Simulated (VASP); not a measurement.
```
MnSb
1.0
    2.10630    -3.64822     0.00000
    2.10630     3.64822     0.00000
    0.00000     0.00000     5.90580
Mn Sb
2 2
Cartesian
  0.00000   0.00000   2.95290
  0.00000   0.00000   0.00000
  2.10630   1.21608   1.47645
  2.10630  -1.21608   4.42935
```
Starting moments (μB, in the order of the record's atoms Mn Mn Sb Sb): 3.6 3.6 0.0 0.0.

All values below come from PBE GGA, VASP's PBE PAW potentials (set 64) (plane waves; VASP). Numerical set-up: 400 eV cut-off, 6×6×4 Γ-centred mesh, first-order Methfessel-Paxton smearing of 0.10 eV, potentials Mn_pv Sb.

The moments were started parallel, and other spin orders were not tried in this run. Unless said otherwise, spin-orbit coupling is left out, though it shifts the bands of the heavy elements here.

Q: What does the run give for the cell moment, energy per atom (σ→0), pressure, band gap (on the k-mesh) with the smallest direct gap where there is one?

A: 
The band gap (on the k-mesh) comes out as none (metal, semimetal or under 0.01 eV) and the cell moment is 6.83 μB. The energy per atom (σ→0) is -6.549 eV/atom and the pressure is -61.7 kbar.

Q: Give the moment on each site (PAW-sphere projection).

A: 
```tsv
site	moment (μB)
Mn1	3.50
Mn2	3.50
Sb3	-0.14
Sb4	-0.14
```

The absolute energy has meaning only against runs of the same code, potentials and settings.

The compound is MnSb in the NiAs type structure. The cell was not relaxed at this level.
